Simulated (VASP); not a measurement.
# CoIr (R-3m) in VASP: vibrations by perturbation theory with PBEsol

Aim: the vibrations by perturbation theory of CoIr with PBEsol.

Everything below comes from runs of VASP 6.6.1. Logs are shortened: lines on timing, memory, paths and dates and some standing lists are left out, and cuts for length are marked.

### Step 1. The cell of the first run

Symmetry: R-3m, No. 166, trigonal system. The conventional cell has a = 2.632 Å, b = 2.632 Å, c = 12.417 Å, α = 90.00°, β = 90.00°, γ = 120.00°. Co (site symmetry -3m) has 6 Ir at 2.57 Å and 6 Co at 2.63 Å within 3.4 Å. Ir (site symmetry -3m) has 6 Co at 2.57 Å and 6 Ir at 2.63 Å within 3.4 Å.

### Step 2. Vibrations by perturbation theory, PBEsol, collinear spin, ferromagnetic start

Input file INCAR:

```
SYSTEM = CoIr
PREC = Accurate
ENCUT = 520
EDIFF = 1E-8
ISMEAR = 0
SIGMA = 0.15
LREAL = .FALSE.
LASPH = .TRUE.
NELM = 150
ALGO = Normal
ISIF = 2
LWAVE = .FALSE.
LCHARG = .FALSE.
ISPIN = 2
MAGMOM = 1.46 0.16
LORBIT = 11
LMAXMIX = 4
GGA = PS
IBRION = 8
NSW = 1
```

Input file KPOINTS:

```
Automatic mesh
0
G
  8 8 8
  0 0 0
```

Input file POSCAR:

```
CoIr
1.0
    3.6303111601      1.7692619376      1.7692619376
    1.7692619376      3.6303111601      1.7692619376
    1.7692619376      1.7692619376      3.6303111601
Co Ir
1 1
Direct
    0.0000000000      0.0000000000      0.0000000000
    0.5000000000      0.5000000000      0.5000000000
```

Potentials or basis: VASP PAW PBE potentials, release 64 (Co, Ir).

The run is started by

```
$ cat potpaw_PBE.64/Co/POTCAR potpaw_PBE.64/Ir/POTCAR > POTCAR
$ mpirun -np 1 vasp_std > vasp.out
```

OUTCAR:

```text
SYSTEM = CoIr
   PREC = Accurate
   ENCUT = 520
   EDIFF = 1E-8
   ISMEAR = 0
   LREAL = .FALSE.
   LASPH = .TRUE.
   NELM = 150
   ISIF = 2
   ISPIN = 2
   LORBIT = 11
   GGA = PS
   IBRION = 8
   NSW = 1

 ion  position               nearest neighbor table
   1  0.000  0.000  0.000-   2 2.57   2 2.57   2 2.57   2 2.57   2 2.57   2 2.57
   2  0.500  0.500  0.500-   1 2.57   1 2.57   1 2.57   1 2.57   1 2.57   1 2.57

  LATTYP: Found a trigonal (rhomboedric) cell.
 ALAT       =     4.4090514543
 COS(alpha) =     0.8218337721

  Lattice vectors:

 A1 = (   3.6303111601,   1.7692619376,   1.7692619376)
 A2 = (   1.7692619376,   3.6303111601,   1.7692619376)
 A3 = (   1.7692619376,   1.7692619376,   3.6303111601)

Analysis of symmetry for initial positions (statically):
=====================================================================
 Subroutine PRICEL returns:
 Original cell was already a primitive cell.

 Routine SETGRP: Setting up the symmetry group for a
 trigonal (rhombohedral) supercell.

 Subroutine GETGRP returns: Found 12 space group operations
 (whereof 12 operations were pure point group operations)
 out of a pool of 12 trial point group operations.

The static configuration has the point symmetry D_3d.

Analysis of symmetry for dynamics (positions and initial velocities):
=====================================================================
 Subroutine PRICEL returns:
 Original cell was already a primitive cell.

 Routine SETGRP: Setting up the symmetry group for a
 trigonal (rhombohedral) supercell.

 Subroutine GETGRP returns: Found 12 space group operations
 (whereof 12 operations were pure point group operations)
 out of a pool of 12 trial point group operations.

The dynamic configuration has the point symmetry D_3d.

Analysis of structural, dynamic, and magnetic symmetry:
=====================================================================
 Subroutine PRICEL returns:
 Original cell was already a primitive cell.

 Routine SETGRP: Setting up the symmetry group for a
 trigonal (rhombohedral) supercell.

 Subroutine GETGRP returns: Found 12 space group operations
 (whereof 12 operations were pure point group operations)
[... 1006 lines left out ...]
      3.58442      3.58442      3.58442        -0.000000     -0.000000     -0.000000
 -----------------------------------------------------------------------------------
    total drift:                                0.000000     -0.000000      0.000000

  FREE ENERGIE OF THE ION-ELECTRON SYSTEM (eV)
  ---------------------------------------------------
  free  energy   TOTEN  =       -17.4845523345 eV

  energy  without entropy=      -17.4544799672  energy(sigma->0) =      -17.46951615

[... ionic steps 2 to 3 ...]

--------------------------------------- Ionic step        4  -------------------------------------------

------------------------ aborting loop because EDIFF is reached ----------------------------------------

[... ionic steps 5 to 6 ...]

--------------------------------------- Ionic step        7  -------------------------------------------

 Free energy of the ion-electron system (eV)
  ---------------------------------------------------
  ---------------------------------------------------
  free energy    TOTEN  =        -0.18188308 eV

  energy without entropy =       -0.18188308

------------------------ aborting loop because EDIFF is reached ----------------------------------------

 INTERNAL STRAIN TENSOR  FOR ION    2  DIRECTION 1   (eV/Angst):
 -----------------------------------------------------------------------------
     0.03174  0.00742  0.00742
     0.00745 -0.01259 -0.00957
     0.00745 -0.00957 -0.01259

 INTERNAL STRAIN TENSOR FOR ION    2 for displacements in x,y,z  (eV/Angst):
          X           Y           Z          XY          YZ          ZX
  --------------------------------------------------------------------------------
  x     0.00000     0.00000     0.00000     0.00000     0.00000     0.00000
  y     0.00000     0.00000     0.00000     0.00000     0.00000     0.00000
  z     0.00000     0.00000     0.00000     0.00000     0.00000     0.00000

 SECOND DERIVATIVES (NOT SYMMETRIZED)
 ------------------------------------
               1X          1Y          1Z          2X          2Y          2Z
  1X    -6.106423   -2.737490   -2.737490    6.106423    2.737490    2.737490
  1Y    -2.737490   -6.106423   -2.737490    2.737490    6.106423    2.737490
  1Z    -2.737490   -2.737490   -6.106423    2.737490    2.737490    6.106423
  2X     6.105652    2.736316    2.736316   -6.105652   -2.736316   -2.736316
  2Y     2.736316    6.105652    2.736316   -2.736316   -6.105652   -2.736316
  2Z     2.736316    2.736316    6.105652   -2.736316   -2.736316   -6.105652

 Eigenvectors and eigenvalues of the dynamical matrix
 ----------------------------------------------------

   1 f  =    7.921514 THz    49.772342 2PiTHz  264.233275 cm-1    32.760736 meV
             X         Y         Z           dx          dy          dz
      0.000000  0.000000  0.000000     0.505107    0.505107    0.505107
      3.584418  3.584418  3.584418    -0.279643   -0.279643   -0.279643
[... 21 lines left out ...]
   6 f/i=    0.000452 THz     0.002841 2PiTHz    0.015083 cm-1     0.001870 meV
             X         Y         Z           dx          dy          dz
      0.000000  0.000000  0.000000    -0.279643   -0.279643   -0.279643
      3.584418  3.584418  3.584418    -0.505107   -0.505107   -0.505107

--------------------------------------------------------------------------------------------------------

 ELASTIC MODULI CONTR FROM IONIC RELAXATION (kBar)
 Direction    XX          YY          ZZ          XY          YZ          ZX
 --------------------------------------------------------------------------------
 XX           0.0000      0.0000      0.0000      0.0000      0.0000      0.0000
 YY           0.0000      0.0000      0.0000      0.0000      0.0000      0.0000
 ZZ           0.0000      0.0000      0.0000      0.0000      0.0000      0.0000
 XY           0.0000      0.0000      0.0000      0.0000      0.0000      0.0000
 YZ           0.0000      0.0000      0.0000      0.0000      0.0000      0.0000
 ZX           0.0000      0.0000      0.0000      0.0000      0.0000      0.0000
 --------------------------------------------------------------------------------

 total charge

# of ion       s       p       d       tot
------------------------------------------
    1        0.450   0.522   7.272   8.244
    2        0.738   0.796   7.006   8.539
--------------------------------------------------
tot          1.188   1.318  14.278  16.783

 magnetization (x)

# of ion       s       p       d       tot
------------------------------------------
    1       -0.004  -0.011   1.400   1.386
    2       -0.003  -0.017   0.178   0.159
--------------------------------------------------
tot         -0.006  -0.028   1.578   1.544
```

Wall time 22 min (1 thread of Intel Xeon Platinum 8488C (Sapphire Rapids), shared host); peak memory 0.49 GiB.

What came out:

* Net moment: 1.54 μB per cell
* Site moments: Co +1.39; Ir +0.16 μB
* Valence electrons inside the program's atomic spheres: Co 8.24; Ir 8.54
* Highest phonon frequency at Γ: 264 cm⁻¹

Phonon frequencies in cm⁻¹ (negative: imaginary):
| q point | frequencies |
| --- | --- |
| (0.000, 0.000, 0.000) | 0 0 0 143 143 264 |

Caveat: spin-orbit coupling is left out, which moves the levels of the heavy elements.
